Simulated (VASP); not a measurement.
The system is KRuO2.

```
K Ru O
1.0
     3.58130    0.00000    0.00000
     0.00000    3.58130    0.00000
     0.00000    0.00000    6.44084
K Ru O
1 1 2
Cartesian
  1.7907 1.7907 3.2204
  1.7907 1.7907 0.0000
  0.0000 0.0000 0.0000
  0.0000 0.0000 3.2204
```

The cell was built by a generator and needn't be a form met in nature.

| Property | Result |
| --- | --- |
| Program | VASP 6.6.1 |
| Task | relaxation of cell and atoms |
| Functional | PBE |
| Potentials or basis | VASP PAW PBE potentials, release 64 (K_sv, Ru_pv, O) |
| Cutoff | 520 eV |
| k mesh | 4 × 4 × 3 |
| Occupations | gaussian, width 0.15 eV |
| Spin | no spin polarisation |

At the start: pressure -11.2 GPa; volume 20.65 Å³/atom.

**Question.** How do energy, volume and symmetry change on relaxing?

**Answer.** Over 8 steps the energy falls by 493.9 meV/atom and the volume is 17.66 Å³/atom (-14.5 %); space group P4/mmm (No. 123, to 0.05 Å).

Step by step:
```tsv
step	energy change (eV)	largest force (eV/Å)	pressure (GPa)	volume (Å³)
1	0.0000	0.0000	-11.20	82.61
2	-1.7790	0.0000	-3.18	66.06
3	-1.8607	0.0000	2.28	62.99
4	-1.8600	0.0000	1.35	63.36
5	-1.9006	0.0000	1.06	64.81
6	-1.9521	0.0000	0.34	67.57
7	-1.9718	0.0000	-0.73	73.08
8	-1.9758	0.0000	0.14	70.62
```

Final structure:
```
K Ru O
1.0
     3.09440    0.00000    0.00000
     0.00000    3.09440    0.00000
     0.00000    0.00000    7.37570
K Ru O
1 1 2
Direct
  0.50000 0.50000 0.50000
  0.50000 0.50000 0.00000
  0.00000 0.00000 0.00000
  0.00000 0.00000 0.50000
```

Caveat: the k mesh is coarse (spacing up to 0.44 Å⁻¹), so the values aren't converged; an odd number of electrons without spin polarisation forces a metal; a magnetic or distorted state may lie lower; the relaxation stopped at a loose force limit of 0.08 eV/Å, so its end isn't a converged minimum.

The PBE cell relaxation behind this (4 atoms in its input) took 56 s of wall time on one MPI rank of Intel Xeon Platinum 8488C (Sapphire Rapids). The command was `mpirun -np 1 vasp_std > vasp.out`. The host was shared with other jobs.
